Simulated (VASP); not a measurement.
# BH4Pt (F-43m) in VASP: a series of runs

One crystal, BH4Pt, is run at these levels: PBE; tasks: single point, relaxation of cell and atoms.

Program: VASP 6.6.1. These are calculated values, not measurements. Logs are shortened: lines on timing, memory, paths and dates and some standing lists are left out, and cuts for length are marked.

## 1. The cell of the first run

Symmetry: F-43m, No. 216, cubic system. The conventional cell has a = 5.289 Å, b = 5.289 Å, c = 5.289 Å, α = 90.00°, β = 90.00°, γ = 90.00°. B (site symmetry -43m) has 12 H at 2.16 Å and 4 Pt at 2.29 Å as nearest neighbours. Around H (site symmetry 3m) lie 3 H at 1.24 Å. Pt (site symmetry -43m) is surrounded by 4 B at 2.29 Å and 12 H at 2.29 Å.

The cell was built by a generator and needn't be a form met in nature.

## 2. Single point, PBE (species swapped into the CeYCo4 type (F-43m, No. 216))

Input file INCAR:

```
PREC = Accurate
ENCUT = 520
EDIFF = 1E-7
ISMEAR = 0
SIGMA = 0.1
LREAL = False
LASPH = True
NELM = 60
ALGO = Fast
ISIF = 2
LWAVE = False
LCHARG = True
GGA = PE
LELF = True
LVHAR = True
NBANDS = 18
```

Input file KPOINTS:

```
regular mesh
0
Gamma
  12 12 12
```

Input file POSCAR:

```
BH4Pt
1.0
    0.0000000000      2.6443030359      2.6443030359
    2.6443030359      0.0000000000      2.6443030359
    2.6443030359      2.6443030359      0.0000000000
B H Pt
1 4 1
Direct
    0.0000000000      0.0000000000      0.0000000000
    0.0019168098      0.3326943967      0.3326943967
    0.3326943967      0.3326943967      0.3326943967
    0.3326943967      0.0019168098      0.3326943967
    0.3326943967      0.3326943967      0.0019168098
    0.7500000000      0.7500000000      0.7500000000
```

Potentials or basis: VASP PAW PBE potentials, release 64 (B, H, Pt).

On the command line:

```console
$ cat potpaw_PBE.64/B/POTCAR potpaw_PBE.64/H/POTCAR potpaw_PBE.64/Pt/POTCAR > POTCAR
$ mpirun -np 1 vasp_std > vasp.out
```

OUTCAR:

```text
PREC = Accurate
   ENCUT = 520
   EDIFF = 1E-7
   ISMEAR = 0
   LREAL = False
   LASPH = True
   NELM = 60
   ISIF = 2
   GGA = PE

 ion  position               nearest neighbor table
   1  0.000  0.000  0.000-   6 2.29   6 2.29   6 2.29   6 2.29
   2  0.002  0.333  0.333-
   3  0.333  0.333  0.333-
   4  0.333  0.002  0.333-
   5  0.333  0.333  0.002-
   6  0.750  0.750  0.750-   1 2.29   1 2.29   1 2.29   1 2.29

  LATTYP: Found a face centered cubic cell.
 ALAT       =     5.2886060718

  Lattice vectors:

 A1 = (   0.0000000000,   2.6443030359,   2.6443030359)
 A2 = (   2.6443030359,   0.0000000000,   2.6443030359)
 A3 = (   2.6443030359,   2.6443030359,   0.0000000000)

Analysis of symmetry for initial positions (statically):
=====================================================================
 Subroutine PRICEL returns:
 Original cell was already a primitive cell.

 Routine SETGRP: Setting up the symmetry group for a
 face centered cubic supercell.

 Subroutine GETGRP returns: Found 24 space group operations
 (whereof 24 operations were pure point group operations)
 out of a pool of 48 trial point group operations.

The static configuration has the point symmetry T_d .

Analysis of symmetry for dynamics (positions and initial velocities):
=====================================================================
 Subroutine PRICEL returns:
 Original cell was already a primitive cell.

 Routine SETGRP: Setting up the symmetry group for a
 face centered cubic supercell.

 Subroutine GETGRP returns: Found 24 space group operations
 (whereof 24 operations were pure point group operations)
 out of a pool of 48 trial point group operations.

The dynamic configuration has the point symmetry T_d .

 Subroutine INISYM returns: Found 24 space group operations
 (whereof 24 operations are pure point group operations),
 and found     1 'primitive' translations

----------------------------------------------------------------------------------------

                                     Primitive cell

  volume of cell :      36.9797

  direct lattice vectors                    reciprocal lattice vectors
     0.000000000  2.644303036  2.644303036    -0.189085741  0.189085741  0.189085741
     2.644303036  0.000000000  2.644303036     0.189085741 -0.189085741  0.189085741
     2.644303036  2.644303036  0.000000000     0.189085741  0.189085741 -0.189085741

  length of vectors
     3.739609216  3.739609216  3.739609216     0.327506111  0.327506111  0.327506111

  position of ions in fractional coordinates (direct lattice)
     0.000000000  0.000000000  0.000000000
     0.001916810  0.332694397  0.332694397
     0.332694397  0.332694397  0.332694397
     0.332694397  0.001916810  0.332694397
     0.332694397  0.332694397  0.001916810
     0.750000000  0.750000000  0.750000000

  ion indices of the primitive-cell ions
   primitive index   ion index
                 1           1
                 2           2
                 3           3
                 4           4
                 5           5
                 6           6

----------------------------------------------------------------------------------------

 KPOINTS: regular mesh

Automatic generation of k-mesh.
 Grid dimensions read from file:
 generate k-points for:   12   12   12

 Generating k-lattice:

  Cartesian coordinates                     Fractional coordinates (reciprocal lattice)
    -0.015757145  0.015757145  0.015757145     0.083333333  0.000000000  0.000000000
     0.015757145 -0.015757145  0.015757145     0.000000000  0.083333333  0.000000000
     0.015757145  0.015757145 -0.015757145     0.000000000  0.000000000  0.083333333

  Length of vectors
     0.027292176  0.027292176  0.027292176

  Shift w.r.t. Gamma in fractional coordinates (k-lattice)
     0.000000000  0.000000000  0.000000000

 Subroutine IBZKPT returns following result:
 ===========================================

 Found     72 irreducible k-points:

 Following reciprocal coordinates:
            Coordinates               Weight
  0.000000  0.000000  0.000000      1.000000
  0.083333  0.000000  0.000000      8.000000
  0.166667  0.000000  0.000000      8.000000
  0.250000  0.000000  0.000000      8.000000
  0.333333  0.000000  0.000000      8.000000
  0.416667  0.000000  0.000000      8.000000
[... 16 lines left out ...]
  0.500000  0.166667  0.000000     24.000000
 -0.416667  0.166667  0.000000     24.000000
 [... further k-points ...]
   k-points           NKPTS =     72   k-points in BZ     NKDIM =     72   number of bands    NBANDS=     18
   number of dos      NEDOS =    301   number of ions     NIONS =      6
   total plane-waves  NPLWV =  21952
   dimension x,y,z NGX =    28 NGY =   28 NGZ =   28
   dimension x,y,z NGXF=    56 NGYF=   56 NGZF=   56
   ions per type =               1   4   1
   NGX,Y,Z   is equivalent  to a cutoff of  12.45, 12.45, 12.45 a.u.
   NGXF,Y,Z  is equivalent  to a cutoff of  24.90, 24.90, 24.90 a.u.
 SYSTEM =  unknown system
   PREC   = accura    normal or accurate (medium, high low for compatibility)
   ISTART =      0    job   : 0-new  1-cont  2-samecut
   ICHARG =      2    charge: 1-file 2-atom 10-const
   ISPIN  =      1    spin polarized calculation?
   LNONCOLLINEAR =      F non collinear calculations
   LSORBIT =      F    spin-orbit coupling
   LASPH  =      T    aspherical Exc in radial PAW
   ENCUT  =  520.0 eV  38.22 Ry    6.18 a.u.   6.95  6.95  6.95*2*pi/ulx,y,z
   NELM   =     60;   NELMIN=  2; NELMDL= -5     # of ELM steps
   EDIFF  = 0.1E-06   stopping-criterion for ELM
   LREAL  =      F    real-space projection
   EDIFFG = 0.1E-05   stopping-criterion for IOM
   NSW    =      0    number of steps for IOM
   IBRION =     -1    ionic relax: 0-MD 1-quasi-New 2-CG
   NFREE  =      0    steps in history (QN), initial steepest desc. (CG)
   ISIF   =      2    stress and relaxation
   ISYM   =      2    0-nonsym 1-usesym 2-fastsym
   POTIM  = 0.5000    time-step for ionic-motion
   TEBEG  =    0.0;   TEEND  =   0.0 temperature during run
   PSTRESS=    0.0 pullay stress
   NELECT =      17.0000    total number of electrons
   NUPDOWN=      -1.0000    fix difference up-down
   EMIN   =  10.00;   EMAX   =-10.00  energy-range for DOS
   EFERMI =   0.00;   METHOD = LEGACY
   ISMEAR =     0;   SIGMA  =   0.10  broadening in eV -4-tet -1-fermi 0-gaus
   EFERMI_NEDOS =   21; number of points for ismear=-14 and -15
   IALGO  =     68    algorithm
   IMIX   =      4    mixing-type and parameters
     AMIX     =   0.40;   BMIX     =  1.00
     AMIX_MAG =   1.60;   BMIX_MAG =  1.00
  volume/ion in A,a.u.               =       6.16        41.59
  Fermi-wavevector in a.u.,A,eV,Ry     =   1.263484  2.387639 21.720246  1.596393
  Thomas-Fermi vector in A             =   2.396839
   LORBIT       =      0    0 simple, 1 ext, 2 COOP (PROOUT), +10 PAW based schemes
   GGA     = PE    functional components
   LHFCALC =     F    Hartree Fock is set to
   AEXX    =    0.0000 exact exchange contribution
   IVDW    =     0    specifies the selected vdW correction
   LEPSILON=     F    determine dielectric tensor
   LRPA    =     F    only Hartree local field effects (RPA)
 non-spin polarized calculation
 RMM-DIIS sequential band-by-band and
 Gauss-broadening in eV      SIGMA  =   0.10
  energy-cutoff  :      520.00
  volume of cell :       36.98
 maximum number of plane-waves:      1018
   NGX = 13   NGY = 13   NGZ = 13

 number of electron      17.0000002 magnetization

 Free energy of the ion-electron system (eV)
  ---------------------------------------------------
  ext. energy  EPLUGINS =         0.00000000
  ---------------------------------------------------
  free energy    TOTEN  =       -20.33512037 eV

  energy without entropy =      -20.33068071  energy(sigma->0) =      -20.33290054

 E-fermi :   7.1346     XC(G=0): -11.8780

 val. band max:        7.1207708978   @ k =  -0.2500   0.2500   0.0000
 cond. band min:       7.1568203387   @ k =  -0.3333   0.2500   0.0000
 fundamental gap:      0.0360494409
 Fermi energy:         7.1345527098

 k-point     1 :       0.0000    0.0000    0.0000
  band No.  band energies     occupation
      1      -7.6853      2.00000
      2       1.6248      2.00000
      3       1.6248      2.00000
      4       1.6248      2.00000
      5       3.3983      2.00000
      6       3.3983      2.00000
[... 10 lines left out ...]
     17      17.7008      0.00000
     18      23.0542      0.00000

 k-point     2 :       0.0833    0.0000    0.0000
  band No.  band energies     occupation
      1      -7.5870      2.00000
      2       1.4482      2.00000
      3       1.6592      2.00000
      4       1.6592      2.00000
      5       3.2918      2.00000
      6       3.2918      2.00000
[... 10 lines left out ...]
     17      17.8143      0.00000
     18      23.3763      0.00000

 k-point     3 :       0.1667    0.0000    0.0000
  band No.  band energies     occupation
      1      -7.2981      2.00000
      2       0.8797      2.00000
      3       1.7190      2.00000
      4       1.7190      2.00000
      5       3.1004      2.00000
      6       3.1004      2.00000
[... 10 lines left out ...]
     17      18.1343      0.00000
     18      24.1773      0.00000

 k-point     4 :       0.2500    0.0000    0.0000
  band No.  band energies     occupation
      1      -6.8385      2.00000
      2      -0.0229      2.00000
      3       1.6895      2.00000
      4       1.6895      2.00000
      5       3.0669      2.00000
      6       3.0669      2.00000
[... 375 lines left out ...]
      4       1.6951      2.00000
      5       2.9610      2.00000
      6       3.6975      2.00000
[... 10 lines left out ...]
     17      20.2840      0.00000
     18      23.2297      0.00000

 k-point    23 :       0.5000    0.1667    0.0000
  band No.  band energies     occupation
      1      -5.4203      2.00000
      2      -1.8171      2.00000
      3       0.9361      2.00000
      4       1.6093      2.00000
      5       3.2967      2.00000
      6       3.6706      2.00000
[... 10 lines left out ...]
     17      20.1170      0.00000
     18      23.1259      0.00000

 k-point    24 :      -0.4167    0.1667    0.0000
  band No.  band energies     occupation
      1      -5.3260      2.00000
      2      -1.9368      2.00000
      3       0.8448      2.00000
      4       1.5943      2.00000
      5       3.4314      2.00000
      6       3.5523      2.00000
[... 10 lines left out ...]
     17      20.7208      0.00000
     18      23.9822      0.00000

 [... further k-points ...]
[... 5 lines left out ...]
  --------------------------------------------------------------------------------------
  -------------------------------------------------------------------------------------
  Total       -0.0687045     -0.0687045     -0.0687045      0.0000000      0.0000000      0.0000000
  in kB       -2.9766813     -2.9766813     -2.9766813      0.0000000      0.0000000      0.0000000
  external PRESSURE =      -2.9766813 kB  Pullay stress =       0.0000000 kB

 VOLUME and BASIS-vectors are now :
 -----------------------------------------------------------------------------
  energy-cutoff  :      520.00
  volume of cell :       36.98
      direct lattice vectors                 reciprocal lattice vectors
     0.000000000  2.644303036  2.644303036    -0.189085741  0.189085741  0.189085741
     2.644303036  0.000000000  2.644303036     0.189085741 -0.189085741  0.189085741
     2.644303036  2.644303036  0.000000000     0.189085741  0.189085741 -0.189085741

 POSITION                                       TOTAL-FORCE (eV/Angst)
 -----------------------------------------------------------------------------------
      0.00000      0.00000      0.00000         0.000000      0.000000      0.000000
      1.75949      0.88481      0.88481         0.002132     -0.002132     -0.002132
      1.75949      1.75949      1.75949         0.002132      0.002132      0.002132
      0.88481      1.75949      0.88481        -0.002132      0.002132     -0.002132
      0.88481      0.88481      1.75949        -0.002132     -0.002132      0.002132
      3.96645      3.96645      3.96645         0.000000      0.000000      0.000000
 -----------------------------------------------------------------------------------
    total drift:                               -0.000000     -0.000000     -0.000000

  FREE ENERGIE OF THE ION-ELECTRON SYSTEM (eV)
  ---------------------------------------------------
  free  energy   TOTEN  =       -20.3351203677 eV

  energy  without entropy=      -20.3306807063  energy(sigma->0) =      -20.33290054
```

Run time: 35 s. Hardware: 1 thread of AMD EPYC 9R45 (Zen 5), shared host; peak memory 0.16 GiB.

Results:

* Free energy: -20.3351 eV
* Pressure: -0.3 GPa
* Largest force: 0.004 eV/Å
* Band gap on the k mesh: none (metal or under the smearing width)

Forces in eV/Å, atoms in the order of the input:
```
B    0.000  0.000  0.000
H    0.002 -0.002 -0.002
H    0.002  0.002  0.002
H   -0.002  0.002 -0.002
H   -0.002 -0.002  0.002
Pt   0.000  0.000  0.000
```

The run has no spin-orbit coupling, so splittings on Pt are missing.

## 3. Relaxation of cell and atoms, PBE (species swapped into the CeYCo4 type (F-43m, No. 216))

Input file INCAR:

```
ALGO = Normal ; EDIFF = 1E-7
EDIFFG = -0.01 ; ENCUT = 600
GGA = PE ; IBRION = 2
ISIF = 3 ; ISMEAR = 0
LASPH = T ; LCHARG = F
LREAL = F ; LWAVE = F
NELM = 100 ; NSW = 100
PREC = Accurate ; SIGMA = 0.1
```

Input file KPOINTS:

```
k-points
0
Gamma
  12 12 12
```

Input file POSCAR:

```
BH4Pt
1.0
    0.0000000000      2.6508426934      2.6508426934
    2.6508426934      0.0000000000      2.6508426934
    2.6508426934      2.6508426934      0.0000000000
B H Pt
1 4 1
Direct
    0.0000000000      0.0000000000      0.0000000000
    0.0057790158      0.3314069947      0.3314069947
    0.3314069947      0.3314069947      0.3314069947
    0.3314069947      0.0057790158      0.3314069947
    0.3314069947      0.3314069947      0.0057790158
    0.7500000000      0.7500000000      0.7500000000
```

Potentials or basis: VASP PAW PBE potentials, release 64 (B, H, Pt).

On the command line:

```console
$ cat potpaw_PBE.64/B/POTCAR potpaw_PBE.64/H/POTCAR potpaw_PBE.64/Pt/POTCAR > POTCAR
$ mpirun -np 1 vasp_std > vasp.out
```

Wall time 56 s (1 thread of AMD EPYC 9R45 (Zen 5), shared host); peak memory 0.17 GiB.

The run converged. Its results:

```
Free energy                            : -20.3379 eV
Relaxed volume                         : 6.16 Å³/atom
Relaxed cell                           : a = 3.739 Å, b = 3.739 Å, c = 3.739 Å, α = 60.00°, β = 60.00°, γ = 60.00°
Space group after relaxing (to 0.05 Å) : F-43m (No. 216)
Energy gained by relaxing              : 0.5 meV/atom
Ionic steps                            : 4
Pressure after relaxing                : 0.0 GPa
Largest force after relaxing           : 0.008 eV/Å
Band gap on the k mesh                 : none (metal or under the smearing width)
```

Forces in eV/Å, atoms in the order of the input:
```
B    0.000  0.000  0.000
H    0.004 -0.004 -0.004
H    0.004  0.004  0.004
H   -0.004  0.004 -0.004
H   -0.004 -0.004  0.004
Pt   0.000  0.000  0.000
```

Step by step:
| step | energy change (eV) | largest force (eV/Å) | pressure (GPa) | volume (Å³) |
| --- | --- | --- | --- | --- |
| 1 | 0.0000 | 0.0961 | -0.96 | 37.25 |
| 2 | -0.0022 | 0.0630 | -0.24 | 37.05 |
| 3 | -0.0030 | 0.0341 | 0.44 | 36.87 |
| 4 | -0.0033 | 0.0075 | 0.02 | 36.95 |

Final structure:
```
B H Pt
1.0
     0.00000    2.64353    2.64353
     2.64353    0.00000    2.64353
     2.64353    2.64353    0.00000
B H Pt
1 4 1
Cartesian
  2.6435 0.0000 2.6435
  1.7588 0.8847 0.8847
  1.7588 1.7588 1.7588
  0.8847 1.7588 0.8847
  0.8847 0.8847 1.7588
  3.9653 3.9653 3.9653
```

Levels at points of the mesh, in eV from the Fermi level:
```csv
k point,band 4,band 5,band 6,band 7,band 8,band 9,band 10,band 11,band 12
"(0.00, 0.00, 0.00)",-5.52,-3.74,-3.74,-3.14,0.54,0.54,0.54,4.65,4.65
"(0.50, 0.00, 0.00)",-5.79,-3.51,-3.51,-3.44,-1.45,1.83,1.83,3.28,3.28
"(0.50, 0.50, 0.00)",-4.13,-4.13,-3.20,-2.65,-2.60,-2.60,-1.89,3.80,6.37
```

Spin-orbit coupling is left out, which matters for the levels of Pt.

## 4. Single point, PBE (species swapped into the CeYCo4 type (F-43m, No. 216))

Input file INCAR:

```
SYSTEM = BH4Pt
ALGO = Normal ; EDIFF = 1E-6
ENCUT = 520 ; GGA = PE
ISIF = 2 ; ISMEAR = 0
LASPH = .TRUE. ; LCHARG = .TRUE.
LELF = .TRUE. ; LREAL = .FALSE.
LVHAR = .TRUE. ; LWAVE = .FALSE.
NBANDS = 18 ; NELM = 100
PREC = Accurate ; SIGMA = 0.1
```

Input file KPOINTS:

```
k-points
0
G
  6 6 6
  0 0 0
```

Input file POSCAR:

```
BH4Pt
1.0
    0.0000000000      2.9429808700      2.9429808700
    2.9429808700      0.0000000000      2.9429808700
    2.9429808700      2.9429808700      0.0000000000
B H Pt
1 4 1
Direct
    0.0000000000      0.0000000000      0.0000000000
    0.6251253300      0.1246240000      0.6251253300
    0.6251253300      0.6251253300      0.1246240000
    0.6251253300      0.6251253300      0.6251253300
    0.1246240000      0.6251253300      0.6251253300
    0.2500000000      0.2500000000      0.2500000000
```

On the command line:

```console
$ cat potpaw_PBE.64/B/POTCAR potpaw_PBE.64/H/POTCAR potpaw_PBE.64/Pt/POTCAR > POTCAR
$ mpirun -np 1 vasp_std > vasp.out
```

Wall time 12 s (1 thread of AMD EPYC 9R45 (Zen 5), shared host); peak memory 0.15 GiB.

Results (log left out):

| Item | Value |
| --- | --- |
| Free energy | -18.0211 eV |
| Pressure | -28.2 GPa |
| Largest force | 0.076 eV/Å |
| Band gap on the k mesh | none (metal or under the smearing width) |

Forces in eV/Å, atoms in the order of the input:
```
B    0.000  0.000  0.000
H   -0.044  0.044 -0.044
H   -0.044 -0.044  0.044
H    0.044  0.044  0.044
H    0.044 -0.044 -0.044
Pt   0.000  0.000  0.000
```

Levels at points of the mesh, in eV from the Fermi level:
| k point | band 4 | band 5 | band 6 | band 7 | band 8 | band 9 | band 10 | band 11 | band 12 | band 13 |
| --- | --- | --- | --- | --- | --- | --- | --- | --- | --- | --- |
| (0.00, 0.00, 0.00) | -4.20 | -2.80 | -2.80 | -1.23 | 0.93 | 0.93 | 0.93 | 3.21 | 3.21 | 3.21 |
| (0.50, 0.00, 0.00) | -4.17 | -2.69 | -2.69 | -2.56 | -0.69 | 0.91 | 0.91 | 2.22 | 2.22 | 2.97 |
| (0.50, 0.50, 0.00) | -2.99 | -2.99 | -2.49 | -2.23 | -2.23 | -2.15 | 0.74 | 1.09 | 4.31 | 4.31 |

Caveat: the pressure on the cell as given is tens of GPa.

## 5. Overview

```csv
task,cell,k mesh,cutoff (eV),gap on the mesh (eV),pressure (GPa),largest force (eV/Å)
single point,"species swapped into the CeYCo4 type (F-43m, No. 216)",12 × 12 × 12,520,none,-0.3,-
relaxation of cell and atoms,"relaxed from: species swapped into the CeYCo4 type (F-43m, No. 216)",12 × 12 × 12,600,none,0.0,0.01
single point,"species swapped into the CeYCo4 type (F-43m, No. 216)",6 × 6 × 6,520,none,-28.2,0.08
```

Alike in all rows: level PBE; potentials or basis VASP PAW PBE potentials, release 64 (B, H, Pt); no spin polarisation; smearing gaussian 0.1 eV.

Caveats: the pressure on the cell as given is tens of GPa (some runs).

Absolute energies hang on the potentials; compare differences alone.
